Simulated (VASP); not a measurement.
# Ca2Ti2N3 (a cell with a defect) in VASP: density of states with PBE

Aim: the density of states of Ca2Ti2N3 (a cell with a defect) with PBE.

Program: VASP 6.6.1. These are calculated values, not measurements. Logs are shortened: lines on timing, memory, paths and dates and some standing lists are left out, and cuts for length are marked.

### 1 Starting point

The cell holds a defect, 7 atoms: a = 3.990 Å, b = 3.633 Å, c = 7.655 Å, α = 90.14°, β = 90.00°, γ = 89.06°.

The cell was built by a generator and needn't be a form met in nature.

### 2 Density of states, PBE

File POSCAR:

```
Ca2Ti2N3
1.0
    3.9900080000      0.0326310000     -0.0000290000
    0.0299500000      3.6326460000     -0.0043300000
   -0.0000560000     -0.0090380000      7.6549760000
Ca Ti N
2 2 3
Direct
    0.2606970000      0.7480650000      0.8466420000
    0.7469730000      0.2572660000      0.1476300000
    0.2404620000      0.7507610000      0.4149900000
    0.7424030000      0.2479950000      0.5800510000
    0.2370860000      0.2485440000      0.5250970000
    0.7455400000      0.7574730000      0.4788740000
    0.2596980000      0.7491500000      0.1572840000
```

File INCAR.step1:

```
SYSTEM = Ca2Ti2N3
PREC = Accurate
ENCUT = 520
EDIFF = 1E-6
ISMEAR = -1
SIGMA = 0.1
LREAL = .False.
LASPH = .True.
NELM = 100
ALGO = Fast
ISIF = 2
LWAVE = .False.
LCHARG = .True.
LMAXMIX = 4
GGA = PE
NELECT = 61.0
NBANDS = 38
```

File KPOINTS.step1:

```
regular mesh
0
Gamma
  5 5 3
  0 0 0
```

File INCAR.step2:

```
SYSTEM = Ca2Ti2N3
PREC = Accurate
ENCUT = 520
EDIFF = 1E-6
ISMEAR = -5
SIGMA = 0.1
LREAL = .False.
LASPH = .True.
NELM = 100
ALGO = Fast
ISIF = 2
LWAVE = .False.
LCHARG = .False.
LMAXMIX = 4
GGA = PE
LORBIT = 11
NEDOS = 1001
ICHARG = 11
NELECT = 61.0
```

File KPOINTS.step2:

```
regular mesh
0
Gamma
  8 8 5
  0 0 0
```

Potentials or basis: VASP PAW PBE potentials, release 64 (Ca_sv, Ti_sv, N).

The run is started by

```
cat potpaw_PBE.64/Ca_sv/POTCAR potpaw_PBE.64/Ti_sv/POTCAR potpaw_PBE.64/N/POTCAR > POTCAR
cp INCAR.step1 INCAR
cp KPOINTS.step1 KPOINTS
mpirun -np 1 vasp_std > vasp.out
cp INCAR.step2 INCAR
cp KPOINTS.step2 KPOINTS
mpirun -np 1 vasp_std > vasp.out
```

OUTCAR:

```text
SYSTEM = Ca2Ti2N3
   PREC = Accurate
   ENCUT = 520
   EDIFF = 1E-6
   ISMEAR = -5
   LREAL = .False.
   LASPH = .True.
   NELM = 100
   ISIF = 2
   GGA = PE
   LORBIT = 11
   ICHARG = 11
   NELECT = 61.0

 ion  position               nearest neighbor table
   1  0.261  0.748  0.847-   7 2.38
   2  0.747  0.257  0.148-
   3  0.240  0.751  0.415-   7 1.97   5 1.99   5 2.01   6 2.03   6 2.07
   4  0.742  0.248  0.580-   6 1.94   6 2.01   5 2.02   5 2.06
   5  0.237  0.249  0.525-   3 1.99   3 2.01   4 2.02   4 2.06
   6  0.746  0.757  0.479-   4 1.94   4 2.01   3 2.03   3 2.07
   7  0.260  0.749  0.157-   3 1.97   1 2.38

  LATTYP: Found a triclinic cell.
 ALAT       =     3.6327720425
 B/A-ratio  =     1.0983737439
 C/A-ratio  =     2.1072011252
 COS(alpha) =     0.0000242386
 COS(beta)  =     0.0023726149
 COS(gamma) =     0.0164217477

  Lattice vectors:

 A1 = (   0.0299500000,   3.6326460000,  -0.0043300000)
 A2 = (   3.9900080000,   0.0326310000,  -0.0000290000)
 A3 = (   0.0000560000,   0.0090380000,  -7.6549760000)

Analysis of symmetry for initial positions (statically):
=====================================================================
 Subroutine PRICEL returns:
 Original cell was already a primitive cell.

 Routine SETGRP: Setting up the symmetry group for a
 triclinic supercell.

 Subroutine GETGRP returns: Found  1 space group operations
 (whereof  1 operations were pure point group operations)
 out of a pool of  2 trial point group operations.

The static configuration has the point symmetry C_1 .

Analysis of symmetry for dynamics (positions and initial velocities):
=====================================================================
 Subroutine PRICEL returns:
 Original cell was already a primitive cell.

 Routine SETGRP: Setting up the symmetry group for a
 triclinic supercell.

 Subroutine GETGRP returns: Found  1 space group operations
 (whereof  1 operations were pure point group operations)
 out of a pool of  2 trial point group operations.

The dynamic configuration has the point symmetry C_1 .

 Subroutine INISYM returns: Found  1 space group operations
 (whereof  1 operations are pure point group operations),
 and found     1 'primitive' translations

----------------------------------------------------------------------------------------

                                     Primitive cell

  volume of cell :     110.9458

  direct lattice vectors                    reciprocal lattice vectors
     3.990008000  0.032631000 -0.000029000     0.250642964 -0.002066471 -0.000000606
     0.029950000  3.632646000 -0.004330000    -0.002251453  0.275300384  0.000325022
    -0.000056000 -0.009038000  7.654976000    -0.000000324  0.000155714  0.130634166

  length of vectors
     3.990141429  3.632772042  7.654981336     0.250651482  0.275309782  0.130634259

  position of ions in fractional coordinates (direct lattice)
     0.260697000  0.748065000  0.846642000
     0.746973000  0.257266000  0.147630000
     0.240462000  0.750761000  0.414990000
     0.742403000  0.247995000  0.580051000
     0.237086000  0.248544000  0.525097000
     0.745540000  0.757473000  0.478874000
     0.259698000  0.749150000  0.157284000

  ion indices of the primitive-cell ions
   primitive index   ion index
                 1           1
                 2           2
                 3           3
                 4           4
                 5           5
                 6           6
                 7           7

----------------------------------------------------------------------------------------

 KPOINTS: regular mesh

Automatic generation of k-mesh.
 Grid dimensions read from file:
 generate k-points for:    8    8    5

 Generating k-lattice:

  Cartesian coordinates                     Fractional coordinates (reciprocal lattice)
     0.031330370 -0.000258309 -0.000000076     0.125000000  0.000000000  0.000000000
    -0.000281432  0.034412548  0.000040628    -0.000000000  0.125000000  0.000000000
    -0.000000065  0.000031143  0.026126833     0.000000000 -0.000000000  0.200000000

  Length of vectors
     0.031331435  0.034413723  0.026126852

  Shift w.r.t. Gamma in fractional coordinates (k-lattice)
     0.000000000  0.000000000  0.000000000

 TETIRR: Found    960 inequivalent tetrahedra from     1920

 Subroutine IBZKPT returns following result:
 ===========================================

 Found    162 irreducible k-points:

 Following reciprocal coordinates:
            Coordinates               Weight
  0.000000  0.000000  0.000000      1.000000
  0.125000  0.000000 -0.000000      2.000000
  0.250000  0.000000 -0.000000      2.000000
  0.375000  0.000000 -0.000000      2.000000
  0.500000  0.000000 -0.000000      1.000000
  0.000000  0.125000  0.000000      2.000000
[... 16 lines left out ...]
  0.125000  0.375000  0.000000      2.000000
  0.250000  0.375000 -0.000000      2.000000
 [... further k-points ...]
   k-points           NKPTS =    162   k-points in BZ     NKDIM =    162   number of bands    NBANDS=     36
   number of dos      NEDOS =   1001   number of ions     NIONS =      7
   total plane-waves  NPLWV =  50400
   dimension x,y,z NGX =    30 NGY =   28 NGZ =   60
   dimension x,y,z NGXF=    60 NGYF=   56 NGZF=  120
   ions per type =               2   2   3
   NGX,Y,Z   is equivalent  to a cutoff of  12.50, 12.81, 13.03 a.u.
   NGXF,Y,Z  is equivalent  to a cutoff of  25.00, 25.63, 26.06 a.u.
 SYSTEM =  Ca2Ti2N3
   PREC   = accura    normal or accurate (medium, high low for compatibility)
   ISTART =      0    job   : 0-new  1-cont  2-samecut
   ICHARG =     11    charge: 1-file 2-atom 10-const
   ISPIN  =      1    spin polarized calculation?
   LNONCOLLINEAR =      F non collinear calculations
   LSORBIT =      F    spin-orbit coupling
   LASPH  =      T    aspherical Exc in radial PAW
   ENCUT  =  520.0 eV  38.22 Ry    6.18 a.u.   7.42  6.75 14.23*2*pi/ulx,y,z
   NELM   =    100;   NELMIN=  2; NELMDL=  0     # of ELM steps
   EDIFF  = 0.1E-05   stopping-criterion for ELM
   LREAL  =      F    real-space projection
   EDIFFG = 0.1E-04   stopping-criterion for IOM
   NSW    =      0    number of steps for IOM
   IBRION =     -1    ionic relax: 0-MD 1-quasi-New 2-CG
   NFREE  =      0    steps in history (QN), initial steepest desc. (CG)
   ISIF   =      2    stress and relaxation
   ISYM   =      2    0-nonsym 1-usesym 2-fastsym
   POTIM  = 0.5000    time-step for ionic-motion
   TEBEG  =    0.0;   TEEND  =   0.0 temperature during run
   PSTRESS=    0.0 pullay stress
   NELECT =      61.0000    total number of electrons
   NUPDOWN=      -1.0000    fix difference up-down
   EMIN   =  10.00;   EMAX   =-10.00  energy-range for DOS
   EFERMI =   0.00;   METHOD = LEGACY
   ISMEAR =    -5;   SIGMA  =   0.10  broadening in eV -4-tet -1-fermi 0-gaus
   EFERMI_NEDOS =   21; number of points for ismear=-14 and -15
   IALGO  =     68    algorithm
   IMIX   =      4    mixing-type and parameters
     AMIX     =   0.40;   BMIX     =  1.00
     AMIX_MAG =   1.60;   BMIX_MAG =  1.00
  volume/ion in A,a.u.               =      15.85       106.96
  Fermi-wavevector in a.u.,A,eV,Ry     =   1.341162  2.534428 24.473004  1.798715
  Thomas-Fermi vector in A             =   2.469417
   LORBIT       =     11    0 simple, 1 ext, 2 COOP (PROOUT), +10 PAW based schemes
   GGA     = PE    functional components
   LHFCALC =     F    Hartree Fock is set to
   AEXX    =    0.0000 exact exchange contribution
   IVDW    =     0    specifies the selected vdW correction
   LEPSILON=     F    determine dielectric tensor
   LRPA    =     F    only Hartree local field effects (RPA)
 non-spin polarized calculation
 RMM-DIIS sequential band-by-band and
 Fermi weights with tetrahedron method with Bloechl corrections
  energy-cutoff  :      520.00
  volume of cell :      110.95
 maximum number of plane-waves:      3009
 NGX is ok and might be reduce to    30

 number of electron      61.0000005 magnetization

 Free energy of the ion-electron system (eV)
  ---------------------------------------------------
  ext. energy  EPLUGINS =         0.00000000
  ---------------------------------------------------
  free energy    TOTEN  =       -39.62661088 eV

  energy without entropy =      -39.62661088  energy(sigma->0) =      -39.62661088

 E-fermi :   6.5021     XC(G=0): -10.6209

 val. band max:        6.5905207048   @ k =  -0.0000  -0.2500   0.4000
 cond. band min:       6.4460744381   @ k =  -0.2500   0.3750   0.2000
 fundamental gap:     -0.1444462667
 Fermi energy:         6.5020802572

 k-point     1 :       0.0000    0.0000    0.0000
  band No.  band energies     occupation
      1     -51.2917      2.00000
      2     -50.9753      2.00000
      3     -35.5022      2.00000
      4     -35.0514      2.00000
      5     -27.7111      2.00000
      6     -27.6692      2.00000
[... 28 lines left out ...]
     35       8.0397      0.00000
     36       8.3913      0.00000

 k-point     2 :       0.1250    0.0000   -0.0000
  band No.  band energies     occupation
      1     -51.2909      2.00000
      2     -50.9758      2.00000
      3     -35.5014      2.00000
      4     -35.0509      2.00000
      5     -27.7193      2.00000
      6     -27.6697      2.00000
[... 28 lines left out ...]
     35       7.9372      0.00000
     36       8.5172      0.00000
[... 817 lines left out ...]
     35       7.7495      0.00000
     36       7.9911      0.00000

 k-point    24 :       0.2500    0.3750   -0.0000
  band No.  band energies     occupation
      1     -51.2836      2.00000
      2     -50.9758      2.00000
      3     -35.4877      2.00000
      4     -35.0387      2.00000
      5     -27.7568      2.00000
      6     -27.7225      2.00000
[... 28 lines left out ...]
     35       7.6215      0.00000
     36       7.9838      0.00000

 [... further k-points ...]

------------------------ aborting loop because EDIFF is reached ----------------------------------------

  FORCE on cell =-STRESS in cart. coord.  units (eV):
  Direction    XX          YY          ZZ          XY          YZ          ZX
  --------------------------------------------------------------------------------------
  -------------------------------------------------------------------------------------
  Total       16.4679783     16.8744006     14.2028992     -0.7744643      0.3096186      0.3426277
  in kB      237.8154611    243.6846396    205.1052634    -11.1841046      4.4712284      4.9479150
  external PRESSURE =     228.8684547 kB  Pullay stress =       0.0000000 kB

 VOLUME and BASIS-vectors are now :
 -----------------------------------------------------------------------------
  energy-cutoff  :      520.00
  volume of cell :      110.95
      direct lattice vectors                 reciprocal lattice vectors
     3.990008000  0.032631000 -0.000029000     0.250642964 -0.002066471 -0.000000606
     0.029950000  3.632646000 -0.004330000    -0.002251453  0.275300384  0.000325022
    -0.000056000 -0.009038000  7.654976000    -0.000000324  0.000155714  0.130634166

 POSITION                                       TOTAL-FORCE (eV/Angst)
 -----------------------------------------------------------------------------------
      1.06254      2.71831      6.47778        -0.142490      0.020823      0.263610
      2.98813      0.95760      1.12897         0.007766     -0.044529      0.190925
      0.98191      2.73134      3.17348         0.293365     -0.035936     -1.063617
      2.96959      0.91986      4.43918        -0.022666      0.243005      0.181226
      0.95339      0.90586      4.01852         0.315032      0.236230      1.652451
      2.99737      2.77163      3.66247        -0.323530     -0.406200     -1.310214
      1.05863      2.72845      1.20075        -0.127476     -0.013394      0.085619
 -----------------------------------------------------------------------------------
    total drift:                               -0.000703     -0.004260     -0.015224

  FREE ENERGIE OF THE ION-ELECTRON SYSTEM (eV)
  ---------------------------------------------------
  free  energy   TOTEN  =       -39.6266108773 eV

  energy  without entropy=      -39.6266108773  energy(sigma->0) =      -39.62661088

 total charge

# of ion       s       p       d       tot
------------------------------------------
    1        2.081   5.864   0.395   8.340
    2        2.048   5.853   0.396   8.297
    3        2.229   6.254   2.170  10.653
    4        2.218   6.218   2.158  10.593
    5        1.266   2.525   0.000   3.792
    6        1.268   2.527   0.000   3.795
    7        1.255   2.397   0.000   3.652
--------------------------------------------------
tot         12.365  31.639   5.119  49.123
```

Run time: 50 min. Hardware: 1 thread of AMD EPYC 9R14 (Zen 4), shared host; peak memory 0.61 GiB.

Results:

- Valence electrons inside the program's atomic spheres: Ca 8.34, 8.30; Ti 10.65, 10.59; N 3.79, 3.65

States per cell in windows of 1 eV (zero at the Fermi level; states under -8 eV left out):
```csv
from (eV),total,Ti4_d,Ti3_d,N6_p,N5_p,N7_p,Ca1_d
-8.0,0.45,0.03,0.03,0.08,0.08,0.00,0.00
-7.0,2.67,0.18,0.20,0.46,0.46,0.03,0.01
-6.0,5.62,0.49,0.58,0.99,1.01,0.12,0.01
-5.0,3.73,0.27,0.36,0.44,0.41,0.61,0.02
-4.0,5.24,0.13,0.34,0.38,0.40,1.47,0.06
-3.0,1.13,0.07,0.03,0.09,0.10,0.13,0.03
-2.0,1.30,0.20,0.03,0.02,0.01,0.03,0.08
-1.0,2.90,0.67,0.47,0.07,0.05,0.02,0.18
0.0,6.17,1.47,1.08,0.17,0.11,0.07,0.50
1.0,4.89,1.09,1.44,0.09,0.15,0.11,0.30
2.0,0.09,0.01,0.03,0.00,0.00,0.00,0.01
3.0,0.00,0.00,0.00,0.00,0.00,0.00,0.00
4.0,0.00,0.00,0.00,0.00,0.00,0.00,0.00
```

Caveat: the cell carries a net charge on a neutralising background, which shifts energy and pressure; the cell is charged against a uniform background, so pressure and absolute levels hang on convention; tetrahedron occupations give inexact forces and stress in metals.
